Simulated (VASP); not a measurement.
All values below come from PBEsol GGA, VASP's PBE PAW potentials (set 64) (plane waves; VASP).

Input for VASP

File KPOINTS:
```
Automatic
0
gamma
  14 14 14
0 0 0
```

### POSCAR
```
AgF
1
   -0.0000000000     2.3092038572     2.3092038572
    2.3092038572     0.0000000000     2.3092038572
    2.3092038572     2.3092038572     0.0000000000
Ag F
1 1
Direct
  0.0000000000   0.0000000000   0.0000000000
  0.5000000000   0.5000000000   0.5000000000
```

**INCAR**
```
# general
SYSTEM  = AgF
PREC    = Accurate
ENCUT   = 620   # plane-wave cut-off (eV)
LREAL   = F   # projection in real space or not
LASPH   = T   # aspherical one-centre terms

# electronic loop
EDIFF   = 1E-6   # SCF stop (eV)
NELM    = 100   # most electronic steps
ALGO    = Normal   # blocked Davidson
LMAXMIX = 4   # l cut-off of mixed one-centre charges

# smearing
ISMEAR  = 1   # Methfessel-Paxton
SIGMA   = 0.1   # width (eV)

# functional
GGA     = PS   # PBEsol

# ions
IBRION  = 2
NSW     = 40   # most ionic steps
ISIF    = 3   # ions, shape and volume
EDIFFG  = -0.02   # ionic stop
PSTRESS = 200   # kbar

# output
LWAVE   = F
LCHARG  = F
```

POTCAR, in this order: Ag F (PBE.64 set). Program: vasp_std.

Problem. Predict the energy per atom (σ→0), band gap (on the k-mesh).

Solution. 
| Item | Result |
|---|---|
| energy per atom (σ→0) | -3.358 eV/atom |
| band gap (on the k-mesh) | none (metal, semimetal or under 0.01 eV) |

File OSZICAR:
```
...
DAV:   7    -0.672606246226E+01    0.24828E-01   -0.15637E-01  2714   0.625E+00    0.401E+00
DAV:   8    -0.671785035696E+01    0.82121E-02   -0.44708E-02  2814   0.249E+00    0.596E-01
DAV:   9    -0.671611550670E+01    0.17349E-02   -0.39652E-03  2869   0.906E-01    0.103E-01
DAV:  10    -0.671612100790E+01   -0.55012E-05   -0.40939E-04  2749   0.212E-01    0.641E-02
DAV:  11    -0.671612405674E+01   -0.30488E-05   -0.54328E-06  2809   0.400E-02    0.235E-02
DAV:  12    -0.671612242460E+01    0.16321E-05   -0.56165E-06  2754   0.278E-02    0.593E-03
DAV:  13    -0.671612234350E+01    0.81105E-07   -0.20787E-07  1402   0.568E-03
   1 F= -.36418932E+01 E0= -.36419071E+01  d E =-.364189E+01
```

The structure was generated: AgF was put into the rock salt type (Fm-3m), which need not be its known phase. It was relaxed first under an external pressure of 20 GPa. With PSTRESS set, F and E0 in the last line of OSZICAR include the pressure–volume term, so they are enthalpies per cell; the energy in the table leaves that term out.
